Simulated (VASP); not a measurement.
Runs of VASP 6.6.1 on Cu5C2. The cell holds a slab with vacuum, 7 atoms: a = 2.556 Å, b = 2.556 Å, c = 29.348 Å, α = 90.00°, β = 90.00°, γ = 120.00°. The cell was built by a generator and needn't be a form met in nature.

| level | potentials or basis | gap on the mesh (eV) | largest force (eV/Å) |
| --- | --- | --- | --- |
| PBE+TS | VASP PAW PBE potentials, release 64 (Cu, C) | none | (a) |
| LDA | VASP PAW LDA potentials, release 64 (Cu, C) | none | 0.49 |
| PBE+D4 | VASP PAW PBE potentials, release 64 (Cu, C) | none | 0.16 |
| PBE+D3(BJ) | VASP PAW PBE potentials, release 64 (Cu, C) | none | 0.16 |
| PBE | VASP PAW PBE potentials, release 64 (Cu, C) | none | 0.01 |

Alike in all rows: task single point; no spin polarisation; cell as given; k mesh 12 × 12 × 1; cutoff (eV) 520; smearing fermi-dirac 0.05 eV.

Question: Estimate the missing entries.

Answer: (a) 0.17.

Caveats: atom-pairwise D2, TS and ULG terms overbind metals (some runs).

A gap of «none» marks a metal or a gap under the smearing width.

Cost: 5 timed runs behind this (inputs of 7 atoms) needed 4.8 to 6.3 min of wall time each (median 5.4 min), on one MPI rank of Intel Xeon Platinum 8259CL (Skylake/Cascade Lake). The hosts were shared, so the times are rough.
